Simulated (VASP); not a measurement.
# FeB9N9 in VASP: relaxation of the atoms with PBEsol

Aim: the relaxation of the atoms of FeB9N9 with PBEsol.

Everything below comes from runs of VASP 6.6.1. Logs are shortened: lines on timing, memory, paths and dates and some standing lists are left out, and cuts for length are marked.

## 1. The cell of the first run

The cell holds a slab with vacuum, 19 atoms: a = 7.530 Å, b = 7.530 Å, c = 12.000 Å, α = 90.00°, β = 90.00°, γ = 120.00°.

## 2. Relaxation of the atoms, PBEsol, collinear spin, ferromagnetic start

INCAR reads:

```
  ALGO = Normal
  EDIFF = 1E-7
  EDIFFG = -0.03
  ENCUT = 520
  GGA = PS
  IBRION = 2
  ISIF = 2
  ISMEAR = -1
  ISPIN = 2
  LASPH = T
  LCHARG = F
  LMAXMIX = 4
  LORBIT = 11
  LREAL = Auto
  LUSENCCL = F
  LWAVE = F
  MAGMOM = 0 0 0 0 0 0 0 0 0 0 0 0 0 0 0 0 0 0 1
  NELM = 150
  NSW = 80
  PREC = Accurate
  SIGMA = 0.02
```

KPOINTS reads:

```
k-points
0
Gamma
  2 2 1
```

POSCAR reads:

```
FeB9N9
1.0
    7.5300000000      0.0000000000      0.0000000000
   -3.7650000000      6.5211710000      0.0000000000
    0.0000000000      0.0000000000     12.0000000000
B N Fe
9 9 1
Direct
    0.0000000000      0.0000000000      0.0833333300
    0.0000000100      0.3333333500      0.0833333300
    0.0000000100      0.6666667000      0.0833333300
    0.3333333300      0.0000000000      0.0833333300
    0.3333333400      0.3333333500      0.0833333300
    0.3333333500      0.6666667000      0.0833333300
    0.6666666700      0.0000000000      0.0833333300
    0.6666666700      0.3333333500      0.0833333300
    0.6666666800      0.6666667000      0.0833333300
    0.2222222200      0.1111111200      0.0833333300
    0.2222222300      0.4444444600      0.0833333300
    0.2222222400      0.7777778100      0.0833333300
    0.5555555600      0.1111111200      0.0833333300
    0.5555555700      0.4444444600      0.0833333300
    0.5555555700      0.7777778100      0.0833333300
    0.8888888900      0.1111111200      0.0833333300
    0.8888889000      0.4444444600      0.0833333300
    0.8888889100      0.7777778100      0.0833333300
    0.5185185300      0.7037037400      0.2525000000
```

Potentials or basis: VASP PAW PBE potentials, release 64 (B, N, Fe).

The run is started by

```sh
> cat potpaw_PBE.64/B/POTCAR potpaw_PBE.64/N/POTCAR potpaw_PBE.64/Fe/POTCAR > POTCAR
> mpirun -np 1 vasp_std > vasp.out
```

OUTCAR:

```text
EDIFF = 1E-7
   EDIFFG = -0.03
   ENCUT = 520
   GGA = PS
   IBRION = 2
   ISIF = 2
   ISMEAR = -1
   ISPIN = 2
   LASPH = T
   LORBIT = 11
   LREAL = Auto
   NELM = 150
   NSW = 80
   PREC = Accurate

 ion  position               nearest neighbor table
   1  0.000  0.000  0.083-  18 1.45  10 1.45  16 1.45
   2  0.000  0.333  0.083-  11 1.45  17 1.45  16 1.45
   3  0.000  0.667  0.083-  18 1.45  12 1.45  17 1.45
   4  0.333  0.000  0.083-  12 1.45  10 1.45  13 1.45
   5  0.333  0.333  0.083-  11 1.45  10 1.45  14 1.45
   6  0.333  0.667  0.083-  12 1.45  15 1.45  11 1.45  19 2.40
   7  0.667  0.000  0.083-  15 1.45  16 1.45  13 1.45
   8  0.667  0.333  0.083-  14 1.45  13 1.45  17 1.45
   9  0.667  0.667  0.083-  15 1.45  18 1.45  14 1.45  19 2.40
  10  0.222  0.111  0.083-   1 1.45   5 1.45   4 1.45
  11  0.222  0.444  0.083-   2 1.45   5 1.45   6 1.45
  12  0.222  0.778  0.083-   4 1.45   6 1.45   3 1.45
  13  0.556  0.111  0.083-   8 1.45   7 1.45   4 1.45
  14  0.556  0.444  0.083-   8 1.45   5 1.45   9 1.45
  15  0.556  0.778  0.083-   7 1.45   9 1.45   6 1.45  19 2.09
  16  0.889  0.111  0.083-   7 1.45   2 1.45   1 1.45
  17  0.889  0.444  0.083-   2 1.45   8 1.45   3 1.45
  18  0.889  0.778  0.083-   1 1.45   3 1.45   9 1.45
  19  0.519  0.704  0.252-  15 2.09   6 2.40   9 2.40

  LATTYP: Found a hexagonal cell.
 ALAT       =     7.5300000000
 C/A-ratio  =     1.5936254980

  Lattice vectors:

 A1 = (   7.5300000000,   0.0000000000,   0.0000000000)
 A2 = (  -3.7650000000,   6.5211710000,   0.0000000000)
 A3 = (   0.0000000000,   0.0000000000,  12.0000000000)

Analysis of symmetry for initial positions (statically):
=====================================================================
 Subroutine PRICEL returns:
 Original cell was already a primitive cell.

 Routine SETGRP: Setting up the symmetry group for a
 hexagonal supercell.

 Subroutine GETGRP returns: Found  2 space group operations
 (whereof  1 operations were pure point group operations)
 out of a pool of 24 trial point group operations.

The static configuration has the point symmetry C_1 .
 The point group associated with its full space group is C_1h.

Analysis of symmetry for dynamics (positions and initial velocities):
=====================================================================
 Subroutine PRICEL returns:
 Original cell was already a primitive cell.

 Routine SETGRP: Setting up the symmetry group for a
 hexagonal supercell.

 Subroutine GETGRP returns: Found  2 space group operations
 (whereof  1 operations were pure point group operations)
 out of a pool of 24 trial point group operations.

The dynamic configuration has the point symmetry C_1 .
 The point group associated with its full space group is C_1h.

Analysis of structural, dynamic, and magnetic symmetry:
=====================================================================
 Subroutine PRICEL returns:
 Original cell was already a primitive cell.

 Routine SETGRP: Setting up the symmetry group for a
 hexagonal supercell.

 Subroutine GETGRP returns: Found  2 space group operations
 (whereof  1 operations were pure point group operations)
 out of a pool of 24 trial point group operations.

The overall configuration has the point symmetry C_1 .
 The point group associated with its full space group is C_1h.

 Subroutine INISYM returns: Found  2 space group operations
 (whereof  1 operations are pure point group operations),
 and found     1 'primitive' translations

----------------------------------------------------------------------------------------

                                     Primitive cell

  volume of cell :     589.2530

  direct lattice vectors                    reciprocal lattice vectors
     7.530000000  0.000000000  0.000000000     0.132802125  0.076673346 -0.000000000
    -3.765000000  6.521171000  0.000000000     0.000000000  0.153346692  0.000000000
     0.000000000  0.000000000 12.000000000     0.000000000 -0.000000000  0.083333333

  length of vectors
     7.530000000  7.529999748 12.000000000     0.153346687  0.153346692  0.083333333
[... 72 lines left out ...]
  0.000000  0.000000  0.000000      1.000000
  0.500000  0.000000  0.000000      2.000000
  0.000000  0.500000  0.000000      1.000000
   k-points           NKPTS =      3   k-points in BZ     NKDIM =      3   number of bands    NBANDS=     51
   number of dos      NEDOS =    301   number of ions     NIONS =     19
   total plane-waves  NPLWV = 282240
   dimension x,y,z NGX =    56 NGY =   56 NGZ =   90
   dimension x,y,z NGXF=   112 NGYF=  112 NGZF=  180
   ions per type =               9   9   1
   NGX,Y,Z   is equivalent  to a cutoff of  12.36, 12.36, 12.47 a.u.
   NGXF,Y,Z  is equivalent  to a cutoff of  24.73, 24.73, 24.94 a.u.
 SYSTEM =  unknown system
   PREC   = accura    normal or accurate (medium, high low for compatibility)
   ISTART =      0    job   : 0-new  1-cont  2-samecut
   ICHARG =      2    charge: 1-file 2-atom 10-const
   ISPIN  =      2    spin polarized calculation?
   LNONCOLLINEAR =      F non collinear calculations
   LSORBIT =      F    spin-orbit coupling
   LASPH  =      T    aspherical Exc in radial PAW
   ENCUT  =  520.0 eV  38.22 Ry    6.18 a.u.  14.00 14.00 22.31*2*pi/ulx,y,z
   NELM   =    150;   NELMIN=  2; NELMDL= -5     # of ELM steps
   EDIFF  = 0.1E-06   stopping-criterion for ELM
   LREAL  =      T    real-space projection
   EDIFFG = -.3E-01   stopping-criterion for IOM
   NSW    =     80    number of steps for IOM
   IBRION =      2    ionic relax: 0-MD 1-quasi-New 2-CG
   NFREE  =      1    steps in history (QN), initial steepest desc. (CG)
   ISIF   =      2    stress and relaxation
   ISYM   =      2    0-nonsym 1-usesym 2-fastsym
   POTIM  = 0.5000    time-step for ionic-motion
   TEBEG  =    0.0;   TEEND  =   0.0 temperature during run
   PSTRESS=    0.0 pullay stress
   NELECT =      80.0000    total number of electrons
   NUPDOWN=      -1.0000    fix difference up-down
   EMIN   =  10.00;   EMAX   =-10.00  energy-range for DOS
   EFERMI =   0.00;   METHOD = LEGACY
   ISMEAR =    -1;   SIGMA  =   0.02  broadening in eV -4-tet -1-fermi 0-gaus
   EFERMI_NEDOS =   21; number of points for ismear=-14 and -15
   IALGO  =     38    algorithm
   IMIX   =      4    mixing-type and parameters
     AMIX     =   0.40;   BMIX     =  1.00
     AMIX_MAG =   1.60;   BMIX_MAG =  1.00
  volume/ion in A,a.u.               =      31.01       209.29
  Fermi-wavevector in a.u.,A,eV,Ry     =   0.841403  1.590022  9.632374  0.707960
  Thomas-Fermi vector in A             =   1.955942
   LORBIT       =     11    0 simple, 1 ext, 2 COOP (PROOUT), +10 PAW based schemes
   GGA     = PS    functional components
   LHFCALC =     F    Hartree Fock is set to
   AEXX    =    0.0000 exact exchange contribution
   IVDW    =     0    specifies the selected vdW correction
   LEPSILON=     F    determine dielectric tensor
   LRPA    =     F    only Hartree local field effects (RPA)
 conjugate gradient relaxation of ions
 spin polarized calculation
  energy-cutoff  :      520.00
  volume of cell :      589.25
 maximum number of plane-waves:     15874
   NGX = 29   NGY = 29   NGZ = 45

--------------------------------------- Ionic step        1  -------------------------------------------

 number of electron      79.9999990 magnetization       2.0005195

 Free energy of the ion-electron system (eV)
  ---------------------------------------------------
  ext. energy  EPLUGINS =         0.00000000
  ---------------------------------------------------
  free energy    TOTEN  =      -167.88350377 eV

  energy without entropy =     -167.88341604  energy(sigma->0) =     -167.88345990

------------------------ aborting loop because EDIFF is reached ----------------------------------------

  FORCE on cell =-STRESS in cart. coord.  units (eV):
  Direction    XX          YY          ZZ          XY          YZ          ZX
  --------------------------------------------------------------------------------------
  -------------------------------------------------------------------------------------
  Total       -0.0185307      0.5141483     -1.5489849      0.0000000      0.4112675      0.0000000
  in kB       -0.0503849      1.3979678     -4.2116858      0.0000000      1.1182353      0.0000000
  external PRESSURE =      -0.9547010 kB  Pullay stress =       0.0000000 kB
[... 140 lines left out ...]
  FREE ENERGIE OF THE ION-ELECTRON SYSTEM (eV)
  ---------------------------------------------------
  free  energy   TOTEN  =      -167.9526712844 eV

  energy  without entropy=     -167.9526096870  energy(sigma->0) =     -167.95264049

[... ionic steps 4 to 43 ...]

--------------------------------------- Ionic step       44  -------------------------------------------

 number of electron      80.0000002 magnetization       2.0000076

------------------------ aborting loop because EDIFF is reached ----------------------------------------
[... 101 lines left out ...]
--------------------------------------- Ionic step       46  -------------------------------------------

 number of electron      80.0000002 magnetization       2.0000075

 Free energy of the ion-electron system (eV)
  ---------------------------------------------------
  ext. energy  EPLUGINS =         0.00000000
  ---------------------------------------------------
  free energy    TOTEN  =      -168.09611126 eV

  energy without entropy =     -168.09610937  energy(sigma->0) =     -168.09611031

 E-fermi :  -1.0495     XC(G=0):  -3.9860

 val. band max:       -1.2914730803   @ k =   0.0000   0.5000   0.0000
 cond. band min:      -0.8266622175   @ k =   0.0000   0.0000   0.0000
 fundamental gap:      0.4648108628
 Fermi energy:        -1.0495345096

 spin component 1

 k-point     1 :       0.0000    0.0000    0.0000
  band No.  band energies     occupation
      1     -21.0251      1.00000
      2     -19.4909      1.00000
      3     -18.9719      1.00000
      4     -18.9716      1.00000
      5     -18.9490      1.00000
      6     -18.9452      1.00000
[... 151 lines left out ...]
     50       3.1286      0.00000
     51       3.1899      0.00000
 Fermi energy:        -1.0495345096

 spin component 2

 k-point     1 :       0.0000    0.0000    0.0000
  band No.  band energies     occupation
      1     -21.0370      1.00000
      2     -19.5124      1.00000
      3     -18.9762      1.00000
      4     -18.9759      1.00000
      5     -18.9559      1.00000
      6     -18.9523      1.00000
[... 197 lines left out ...]
  FREE ENERGIE OF THE ION-ELECTRON SYSTEM (eV)
  ---------------------------------------------------
  free  energy   TOTEN  =      -168.0961112576 eV

  energy  without entropy=     -168.0961093660  energy(sigma->0) =     -168.09611031

 reached required accuracy - stopping structural energy minimisation

 total charge

# of ion       s       p       d       tot
------------------------------------------
    1        0.740   1.427   0.000   2.168
    2        0.741   1.429   0.000   2.170
    3        0.741   1.429   0.000   2.169
    4        0.740   1.427   0.000   2.168
    5        0.740   1.426   0.000   2.166
    6        0.728   1.429   0.000   2.157
[... 11 lines left out ...]
   18        1.220   2.782   0.000   4.002
   19        0.401   0.168   6.420   6.989
--------------------------------------------------
tot         18.012  38.033   6.420  62.464

 magnetization (x)

# of ion       s       p       d       tot
------------------------------------------
    1       -0.000  -0.001   0.000  -0.001
    2       -0.000  -0.002   0.000  -0.002
    3       -0.000  -0.002   0.000  -0.002
    4       -0.000  -0.001   0.000  -0.001
    5       -0.000  -0.001   0.000  -0.001
    6       -0.000  -0.012   0.000  -0.012
[... 11 lines left out ...]
   18       -0.000  -0.001   0.000  -0.001
   19       -0.096  -0.005   2.461   2.359
--------------------------------------------------
tot         -0.103  -0.087   2.461   2.271
```

It took 43 min on 1 × NVIDIA H100 80GB with 1 thread of AMD EPYC 7R13 (Zen 3), shared host; peak memory 1.7 GiB.

What came out:

```
Free energy                                           : -168.0961 eV
Energy gained by relaxing                             : 11.2 meV/atom
Ionic steps                                           : 46
Largest force after relaxing                          : 0.025 eV/Å
Band gap on the k mesh                                : 0.46 eV (least direct gap 0.57 eV)
Net moment                                            : 2.00 μB per cell
Site moments                                          : B -0.00, -0.01 (each value once); N +0.00, -0.00, -0.03 (each value once); Fe +2.36 μB
Valence electrons inside the program's atomic spheres : B 2.17, 2.16 (each value once); N 4.01, 4.00, 3.98 (each value once); Fe 6.99
```

Forces in eV/Å, atoms in the order of the input:
```
B    0.015  0.014 -0.008
B   -0.009  0.000 -0.004
B    0.000 -0.011 -0.009
B   -0.015  0.014 -0.008
B    0.000 -0.009 -0.005
B    0.010  0.008  0.000
B    0.000  0.018  0.012
B    0.009  0.000 -0.004
B   -0.010  0.008  0.000
N    0.000  0.011  0.002
N    0.004 -0.014  0.020
N   -0.015 -0.011  0.009
N    0.009  0.000  0.000
N   -0.004 -0.014  0.020
N    0.000  0.010 -0.007
N   -0.009  0.000  0.000
N    0.000  0.010 -0.023
N    0.015 -0.011  0.009
Fe   0.000 -0.025 -0.004
```

Step by step:
| step | energy change (eV) | largest force (eV/Å) | pressure (GPa) |
| --- | --- | --- | --- |
| 1 | 0.0000 | 1.0789 | -0.10 |
| 3 | -0.0692 | 0.7442 | -0.05 |
| 5 | -0.1103 | 0.6289 | 0.02 |
| 7 | -0.1446 | 0.2467 | 0.14 |
| 9 | -0.1514 | 0.1827 | 0.19 |
| 11 | -0.1553 | 0.2009 | 0.21 |
| 13 | -0.1612 | 0.2228 | 0.23 |
| 15 | -0.1623 | 0.2411 | 0.23 |
| 17 | -0.1707 | 0.1974 | 0.21 |
| 19 | -0.1744 | 0.1803 | 0.19 |
| 21 | -0.1789 | 0.1938 | 0.17 |
| 23 | -0.1860 | 0.3162 | 0.19 |
| 25 | -0.1886 | 0.1952 | 0.19 |
| 27 | -0.1922 | 0.3190 | 0.22 |
| 29 | -0.1965 | 0.1695 | 0.21 |
| 31 | -0.2013 | 0.1863 | 0.23 |
| 33 | -0.2055 | 0.1279 | 0.24 |
| 35 | -0.2073 | 0.1185 | 0.22 |
| 37 | -0.2090 | 0.0782 | 0.21 |
| 39 | -0.2102 | 0.0718 | 0.20 |
| 41 | -0.2108 | 0.0627 | 0.20 |
| 43 | -0.2118 | 0.0773 | 0.22 |
| 45 | -0.2122 | 0.0590 | 0.22 |
| 46 | -0.2126 | 0.0253 | 0.22 |

Final structure:
```
B N Fe
1.0
     7.53000    0.00000    0.00000
    -3.76500    6.52117    0.00000
     0.00000    0.00000   12.00000
B N Fe
9 9 1
Direct
  0.99854 0.99621 0.08199
  0.99804 0.32918 0.08459
  0.99803 0.66273 0.08470
  0.33100 0.99621 0.08199
  0.33100 0.32866 0.08181
  0.32846 0.66114 0.08861
  0.66598 0.99862 0.08878
  0.66447 0.32918 0.08459
  0.66601 0.66114 0.08861
  0.22016 0.10699 0.07999
  0.21946 0.43905 0.08361
  0.21949 0.77434 0.08385
  0.55284 0.10777 0.08385
  0.55292 0.43905 0.08361
  0.55344 0.77356 0.07839
  0.88827 0.10777 0.08385
  0.88683 0.44034 0.08631
  0.88818 0.77434 0.08385
  0.55538 0.77744 0.23949
```

Caveat: the k points lie up to 0.48 Å⁻¹ apart; there is no dipole correction, which matters where the two faces differ; the PAW data sets were made with another functional, which shifts forces and pressure a little.
